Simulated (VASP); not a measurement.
A convergence study with VASP on MoSe₂ (2H layered): one setting is varied, all else stays as given below, so the limit is that of these other settings. ε∞ is the independent-particle value.

```
MoSe2
1.0
    1.64500    -2.84922     0.00000
    1.64500     2.84922     0.00000
    0.00000     0.00000    12.93000
Mo Se
2 4
Direct
  0.33333   0.66667   0.25000
  0.66667   0.33333   0.75000
  0.33333   0.66667   0.87900
  0.66667   0.33333   0.37900
  0.66667   0.33333   0.12100
  0.33333   0.66667   0.62100
```

Method: PBE GGA, VASP's PBE PAW potentials (set 64) (plane waves; VASP). The tightest run used: 550 eV cut-off, 7×7×2 Γ-centred mesh, Gaussian smearing of 0.050 eV, potentials Mo_sv Se.

```
setting      mean ε∞  bands
-----------  -------  -----
NBANDS = 27     4.54     27
NBANDS = 28     7.43     28
NBANDS = 30    10.22     30
NBANDS = 34    13.60     34
```

**Question.** These are the cheaper rows. Estimate the results at NBANDS = 154, and how far the last row shown lies from them.

**Answer.** 
```
quantity  tightest run  last row shown is off by
--------  ------------  ------------------------
mean ε∞          15.45                     -1.85
```

The compound is MoSe2 in the 2H layered structure. The cell was not relaxed at this level.
